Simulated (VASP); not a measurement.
# Ca2GeN2 (P-3m1) in VASP: single point with PBE

Aim: the single point of Ca2GeN2 with PBE.

Program: VASP 6.6.1. These are calculated values, not measurements. Logs are shortened: lines on timing, memory, paths and dates and some standing lists are left out, and cuts for length are marked.

### 1 The cell of the first run

The structure is trigonal, space group P-3m1 (No. 164). The conventional cell has a = 4.153 Å, b = 4.153 Å, c = 5.508 Å, α = 90.00°, β = 90.00°, γ = 120.00°. Within 3.3 Å of Ca (site symmetry 3m) lie 5 N at 2.42 to 2.95 Å and 3 Ge at 2.90 Å and 3 Ca at 3.28 Å. Ge (site symmetry -3m) has 6 N at 2.74 Å and 6 Ca at 2.90 Å within 3.6 Å. Within 3.2 Å of N (site symmetry 3m) lie 5 Ca at 2.42 to 2.95 Å and 3 Ge at 2.74 Å.

### 2 Single point, PBE

Contents of INCAR:

```
SYSTEM = Ca2GeN2
PREC = Accurate
ENCUT = 600
EDIFF = 1E-6
ISMEAR = 0
SIGMA = 0.15
LREAL = .False.
LASPH = .True.
NELM = 120
ALGO = Normal
ISIF = 2
LWAVE = .False.
LCHARG = .False.
GGA = PE
NBANDS = 30
GGA_COMPAT = .False.
```

Contents of KPOINTS:

```
Automatic mesh
0
Gamma
  4 4 2
  0 0 0
```

Contents of POSCAR:

```
Ca2GeN2
1.0
    4.1531214700      0.0000000000      0.0000000000
   -2.0765607350      3.5967086980      0.0000000000
    0.0000000000      0.0000000000      5.5082015918
Ca Ge N
2 1 2
Direct
    0.3333333333      0.6666666667      0.2962018601
    0.6666666667      0.3333333333      0.7037981399
    0.0000000000      0.0000000000      0.0000000000
    0.6666666667      0.3333333333      0.2402307707
    0.3333333333      0.6666666667      0.7597692293
```

Potentials or basis: VASP PAW PBE potentials, release 64 (Ca_sv, Ge_d, N).

Started as:

```bash
$ cat potpaw_PBE.64/Ca_sv/POTCAR potpaw_PBE.64/Ge_d/POTCAR potpaw_PBE.64/N/POTCAR > POTCAR
$ mpirun -np 1 vasp_std > vasp.out
```

OUTCAR:

```text
SYSTEM = Ca2GeN2
   PREC = Accurate
   ENCUT = 600
   EDIFF = 1E-6
   ISMEAR = 0
   LREAL = .False.
   LASPH = .True.
   NELM = 120
   ISIF = 2
   GGA = PE

 ion  position               nearest neighbor table
   1  0.333  0.667  0.296-   4 2.42   4 2.42   4 2.42   3 2.90   3 2.90   3 2.90
   2  0.667  0.333  0.704-   5 2.42   5 2.42   5 2.42   3 2.90   3 2.90   3 2.90
   3  0.000  0.000  0.000-   1 2.90   2 2.90   1 2.90   2 2.90   2 2.90   1 2.90
   4  0.667  0.333  0.240-   1 2.42   1 2.42   1 2.42
   5  0.333  0.667  0.760-   2 2.42   2 2.42   2 2.42

  LATTYP: Found a hexagonal cell.
 ALAT       =     4.1531214700
 C/A-ratio  =     1.3262799154

  Lattice vectors:

 A1 = (   4.1531214700,   0.0000000000,   0.0000000000)
 A2 = (  -2.0765607350,   3.5967086980,   0.0000000000)
 A3 = (   0.0000000000,   0.0000000000,   5.5082015918)

Analysis of symmetry for initial positions (statically):
=====================================================================
 Subroutine PRICEL returns:
 Original cell was already a primitive cell.

 Routine SETGRP: Setting up the symmetry group for a
 hexagonal supercell.

 Subroutine GETGRP returns: Found 12 space group operations
 (whereof 12 operations were pure point group operations)
 out of a pool of 24 trial point group operations.

The static configuration has the point symmetry D_3d.

Analysis of symmetry for dynamics (positions and initial velocities):
=====================================================================
 Subroutine PRICEL returns:
 Original cell was already a primitive cell.

 Routine SETGRP: Setting up the symmetry group for a
 hexagonal supercell.

 Subroutine GETGRP returns: Found 12 space group operations
 (whereof 12 operations were pure point group operations)
 out of a pool of 24 trial point group operations.

The dynamic configuration has the point symmetry D_3d.

 Subroutine INISYM returns: Found 12 space group operations
 (whereof 12 operations are pure point group operations),
 and found     1 'primitive' translations

----------------------------------------------------------------------------------------

                                     Primitive cell

  volume of cell :      82.2791

  direct lattice vectors                    reciprocal lattice vectors
     4.153121470  0.000000000  0.000000000     0.240782748  0.139015984  0.000000000
    -2.076560735  3.596708698  0.000000000     0.000000000  0.278031969  0.000000000
     0.000000000  0.000000000  5.508201592     0.000000000  0.000000000  0.181547459

  length of vectors
     4.153121470  4.153121470  5.508201592     0.278031969  0.278031969  0.181547459

  position of ions in fractional coordinates (direct lattice)
     0.333333333  0.666666667  0.296201860
     0.666666667  0.333333333  0.703798140
     0.000000000  0.000000000  0.000000000
     0.666666667  0.333333333  0.240230771
     0.333333333  0.666666667  0.759769229

  ion indices of the primitive-cell ions
   primitive index   ion index
                 1           1
                 2           2
                 3           3
                 4           4
                 5           5

----------------------------------------------------------------------------------------

 KPOINTS: Automatic mesh

Automatic generation of k-mesh.
 Grid dimensions read from file:
 generate k-points for:    4    4    2

 Generating k-lattice:

  Cartesian coordinates                     Fractional coordinates (reciprocal lattice)
     0.060195687  0.034753996  0.000000000     0.250000000  0.000000000  0.000000000
     0.000000000  0.069507992  0.000000000     0.000000000  0.250000000  0.000000000
     0.000000000  0.000000000  0.090773729     0.000000000  0.000000000  0.500000000

  Length of vectors
     0.069507992  0.069507992  0.090773729

  Shift w.r.t. Gamma in fractional coordinates (k-lattice)
     0.000000000  0.000000000  0.000000000

 Subroutine IBZKPT returns following result:
 ===========================================

 Found      8 irreducible k-points:

 Following reciprocal coordinates:
            Coordinates               Weight
  0.000000  0.000000  0.000000      1.000000
  0.250000 -0.000000  0.000000      6.000000
  0.500000 -0.000000  0.000000      3.000000
  0.250000  0.250000  0.000000      6.000000
  0.000000  0.000000  0.500000      1.000000
  0.250000 -0.000000  0.500000      6.000000
  0.500000 -0.000000  0.500000      3.000000
  0.250000  0.250000  0.500000      6.000000
   k-points           NKPTS =      8   k-points in BZ     NKDIM =      8   number of bands    NBANDS=     30
   number of dos      NEDOS =    301   number of ions     NIONS =      5
   total plane-waves  NPLWV =  62208
   dimension x,y,z NGX =    36 NGY =   36 NGZ =   48
   dimension x,y,z NGXF=    72 NGYF=   72 NGZF=   96
   ions per type =               2   1   2
   NGX,Y,Z   is equivalent  to a cutoff of  14.41, 14.41, 14.49 a.u.
   NGXF,Y,Z  is equivalent  to a cutoff of  28.82, 28.82, 28.97 a.u.
 SYSTEM =  Ca2GeN2
   PREC   = accura    normal or accurate (medium, high low for compatibility)
   ISTART =      0    job   : 0-new  1-cont  2-samecut
   ICHARG =      2    charge: 1-file 2-atom 10-const
   ISPIN  =      1    spin polarized calculation?
   LNONCOLLINEAR =      F non collinear calculations
   LSORBIT =      F    spin-orbit coupling
   LASPH  =      T    aspherical Exc in radial PAW
   ENCUT  =  600.0 eV  44.10 Ry    6.64 a.u.   8.29  8.29 11.00*2*pi/ulx,y,z
   NELM   =    120;   NELMIN=  2; NELMDL= -5     # of ELM steps
   EDIFF  = 0.1E-05   stopping-criterion for ELM
   LREAL  =      F    real-space projection
   EDIFFG = 0.1E-04   stopping-criterion for IOM
   NSW    =      0    number of steps for IOM
   IBRION =     -1    ionic relax: 0-MD 1-quasi-New 2-CG
   NFREE  =      0    steps in history (QN), initial steepest desc. (CG)
   ISIF   =      2    stress and relaxation
   ISYM   =      2    0-nonsym 1-usesym 2-fastsym
   POTIM  = 0.5000    time-step for ionic-motion
   TEBEG  =    0.0;   TEEND  =   0.0 temperature during run
   PSTRESS=    0.0 pullay stress
   NELECT =      44.0000    total number of electrons
   NUPDOWN=      -1.0000    fix difference up-down
   EMIN   =  10.00;   EMAX   =-10.00  energy-range for DOS
   EFERMI =   0.00;   METHOD = LEGACY
   ISMEAR =     0;   SIGMA  =   0.15  broadening in eV -4-tet -1-fermi 0-gaus
   EFERMI_NEDOS =   21; number of points for ismear=-14 and -15
   IALGO  =     38    algorithm
   IMIX   =      4    mixing-type and parameters
     AMIX     =   0.40;   BMIX     =  1.00
     AMIX_MAG =   1.60;   BMIX_MAG =  1.00
  volume/ion in A,a.u.               =      16.46       111.05
  Fermi-wavevector in a.u.,A,eV,Ry     =   1.328809  2.511084 24.024252  1.765733
  Thomas-Fermi vector in A             =   2.458018
   LORBIT       =      0    0 simple, 1 ext, 2 COOP (PROOUT), +10 PAW based schemes
   GGA     = PE    functional components
   LHFCALC =     F    Hartree Fock is set to
   AEXX    =    0.0000 exact exchange contribution
   IVDW    =     0    specifies the selected vdW correction
   LEPSILON=     F    determine dielectric tensor
   LRPA    =     F    only Hartree local field effects (RPA)
 non-spin polarized calculation
 Gauss-broadening in eV      SIGMA  =   0.15
  energy-cutoff  :      600.00
  volume of cell :       82.28
 maximum number of plane-waves:      2764
 NGX is ok and might be reduce to    36
   NGX = 17   NGY = 17   NGZ = 23

 number of electron      44.0000005 magnetization

 Free energy of the ion-electron system (eV)
  ---------------------------------------------------
  ext. energy  EPLUGINS =         0.00000000
  ---------------------------------------------------
  free energy    TOTEN  =       -25.55371215 eV

  energy without entropy =      -25.54308213  energy(sigma->0) =      -25.54839714

 E-fermi :   4.0769     XC(G=0): -10.2976

 val. band max:        3.9638593307   @ k =   0.2500   0.2500   0.5000
 cond. band min:       4.5762579867   @ k =   0.0000   0.0000   0.0000
 fundamental gap:      0.6123986560
 Fermi energy:         4.0768631254

 k-point     1 :       0.0000    0.0000    0.0000
  band No.  band energies     occupation
      1     -35.3700      2.00000
      2     -35.2961      2.00000
      3     -20.7398      2.00000
      4     -20.7398      2.00000
      5     -20.7100      2.00000
      6     -20.7046      2.00000
[... 22 lines left out ...]
     29       8.9951      0.00000
     30      10.5925      0.00000

 k-point     2 :       0.2500   -0.0000    0.0000
  band No.  band energies     occupation
      1     -35.3570      2.00000
      2     -35.3021      2.00000
      3     -20.7389      2.00000
      4     -20.7384      2.00000
      5     -20.7088      2.00000
      6     -20.7059      2.00000
[... 22 lines left out ...]
     29       9.4286      0.00000
     30      10.2808      0.00000

 k-point     3 :       0.5000   -0.0000    0.0000
  band No.  band energies     occupation
      1     -35.3381      2.00000
      2     -35.3139      2.00000
      3     -20.7382      2.00000
      4     -20.7373      2.00000
      5     -20.7083      2.00000
      6     -20.7065      2.00000
[... 22 lines left out ...]
     29      10.0256      0.00000
     30      10.0989      0.00000

 k-point     4 :       0.2500    0.2500    0.0000
  band No.  band energies     occupation
      1     -35.3382      2.00000
      2     -35.3138      2.00000
      3     -20.7378      2.00000
      4     -20.7376      2.00000
      5     -20.7076      2.00000
      6     -20.7065      2.00000
[... 22 lines left out ...]
     29       9.8690      0.00000
     30      10.3130      0.00000

 k-point     5 :       0.0000    0.0000    0.5000
  band No.  band energies     occupation
      1     -35.3632      2.00000
      2     -35.3029      2.00000
      3     -20.7397      2.00000
      4     -20.7397      2.00000
      5     -20.7098      2.00000
      6     -20.7046      2.00000
[... 22 lines left out ...]
     29       9.5346      0.00000
     30      10.5343      0.00000

 k-point     6 :       0.2500   -0.0000    0.5000
  band No.  band energies     occupation
      1     -35.3520      2.00000
      2     -35.3069      2.00000
      3     -20.7390      2.00000
      4     -20.7385      2.00000
      5     -20.7087      2.00000
      6     -20.7059      2.00000
[... 22 lines left out ...]
     29       9.9740      0.00000
     30      10.1522      0.00000

 k-point     7 :       0.5000   -0.0000    0.5000
  band No.  band energies     occupation
      1     -35.3361      2.00000
      2     -35.3157      2.00000
      3     -20.7381      2.00000
      4     -20.7374      2.00000
      5     -20.7083      2.00000
      6     -20.7064      2.00000
[... 22 lines left out ...]
     29       9.6380      0.00000
     30      10.5824      0.00000

 k-point     8 :       0.2500    0.2500    0.5000
  band No.  band energies     occupation
      1     -35.3360      2.00000
      2     -35.3158      2.00000
      3     -20.7378      2.00000
      4     -20.7374      2.00000
      5     -20.7075      2.00000
      6     -20.7065      2.00000
[... 22 lines left out ...]
     29      10.0503      0.00000
     30      10.3031      0.00000

------------------------ aborting loop because EDIFF is reached ----------------------------------------

  FORCE on cell =-STRESS in cart. coord.  units (eV):
  Direction    XX          YY          ZZ          XY          YZ          ZX
  --------------------------------------------------------------------------------------
  -------------------------------------------------------------------------------------
  Total        0.0050051      0.0050051     -0.2455367      0.0000000      0.0000000     -0.0000000
  in kB        0.0974609      0.0974609     -4.7812046      0.0000000      0.0000000     -0.0000000
  external PRESSURE =      -1.5287610 kB  Pullay stress =       0.0000000 kB

 VOLUME and BASIS-vectors are now :
 -----------------------------------------------------------------------------
  energy-cutoff  :      600.00
  volume of cell :       82.28
      direct lattice vectors                 reciprocal lattice vectors
     4.153121470  0.000000000  0.000000000     0.240782748  0.139015984  0.000000000
    -2.076560735  3.596708698  0.000000000     0.000000000  0.278031969  0.000000000
     0.000000000  0.000000000  5.508201592     0.000000000  0.000000000  0.181547459

 POSITION                                       TOTAL-FORCE (eV/Angst)
 -----------------------------------------------------------------------------------
     -0.00000      2.39781      1.63154         0.000000      0.000000      0.061673
      2.07656      1.19890      3.87666         0.000000     -0.000000     -0.061673
      0.00000      0.00000      0.00000        -0.000000      0.000000      0.000000
      2.07656      1.19890      1.32324         0.000000     -0.000000     -0.000301
     -0.00000      2.39781      4.18496        -0.000000      0.000000      0.000301
 -----------------------------------------------------------------------------------
    total drift:                               -0.000000     -0.000000      0.000000

  FREE ENERGIE OF THE ION-ELECTRON SYSTEM (eV)
  ---------------------------------------------------
  free  energy   TOTEN  =       -25.5537121539 eV

  energy  without entropy=      -25.5430821302  energy(sigma->0) =      -25.54839714
```

Run time: 36 s. Hardware: 1 thread of Intel Xeon 8481C, shared host; peak memory 0.25 GiB.

What came out:

```
Free energy            : -25.5537 eV
Pressure               : -0.2 GPa
Largest force          : 0.062 eV/Å
Band gap on the k mesh : zero (bands 22 and 23 overlap by 0.01 eV)
```

Forces on the atoms (eV/Å):
```
Ca   0.000  0.000  0.062
Ca   0.000  0.000 -0.062
Ge   0.000  0.000  0.000
N    0.000  0.000  0.000
N    0.000  0.000  0.000
```

Stress tensor (GPa, compression positive):
```
 0.01  0.00  0.00
 0.00  0.01  0.00
 0.00  0.00 -0.48
```

Caveat: the k points lie up to 0.57 Å⁻¹ apart.

The gap in the log of VASP goes by the Fermi energy; the results here count the filled bands.